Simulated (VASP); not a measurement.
Data:

```
Cr
1.0
    2.85732     0.00000     0.00000
    0.00000     2.85732     0.00000
    0.00000     0.00000     2.85732
Cr
2
Direct
  0.00000   0.00000   0.00000
  0.50000   0.50000   0.50000
```
Starting moments (μB, in the order of the record's atoms Cr Cr): 1.0 -1.0.

These are PBE GGA, VASP's PBE PAW potentials (set 64) (plane waves; VASP) values and carry that method's errors. Numerical set-up: 480 eV cut-off, 12×12×12 Γ-centred mesh, first-order Methfessel-Paxton smearing of 0.10 eV, potentials Cr_pv.

Each row applies one change to this cell, which was relaxed at other settings and keeps the small stress of the first row; at a fixed cut-off the stress holds a Pulay part, so it need not integrate to ΔE exactly. Stress is in GPa, positive when the cell is compressed.

```
change                                    ΔE (meV/atom)     σxx     σyy     σzz  largest shear component, with its sign (GPa)  largest force (eV/Å)
----------------------------------------  -------------  ------  ------  ------  --------------------------------------------  --------------------
none                                                0.0    1.25    1.25    1.25                                          0.00                 0.000
atom 2 (Cr) moved by 0.075 Å along x                8.3    1.43    1.41    1.41                                          0.00                 0.447
biaxial strain of +1.0 % in the xz plane            1.0   -3.49    0.18   -3.49                                          0.00                 0.000
isotropic strain of -1.5 %                            ?       ?       ?       ?                                             ?                     ?
isotropic strain of +3.0 %                         35.7  -11.07  -11.07  -11.07                                          0.00                 0.000
atom 1 (Cr) moved by -0.150 Å along z                 ?       ?       ?       ?                                             ?                     ?
```

### Question
Complete the blanks.

### Answer

- atom 1 (Cr) moved by -0.150 Å along z, ΔE (meV/atom): 35.0
- atom 1 (Cr) moved by -0.150 Å along z, σxx: 2.34
- atom 1 (Cr) moved by -0.150 Å along z, σyy: 2.34
- atom 1 (Cr) moved by -0.150 Å along z, σzz: 2.02
- atom 1 (Cr) moved by -0.150 Å along z, largest shear component, with its sign (GPa): 0.00
- atom 1 (Cr) moved by -0.150 Å along z, largest force (eV/Å): 0.989
- isotropic strain of -1.5 %, ΔE (meV/atom): 20.8
- isotropic strain of -1.5 %, σxx: 11.40
- isotropic strain of -1.5 %, σyy: 11.40
- isotropic strain of -1.5 %, σzz: 11.40
- isotropic strain of -1.5 %, largest shear component, with its sign (GPa): 0.00
- isotropic strain of -1.5 %, largest force (eV/Å): 0.000

Failed runs are left out, and for metals the shear rows, which the mesh's noise covers.

The compound is Cr in the bcc, AFM order structure. The spin order is the one that the start imposed; others were not tried in this run.
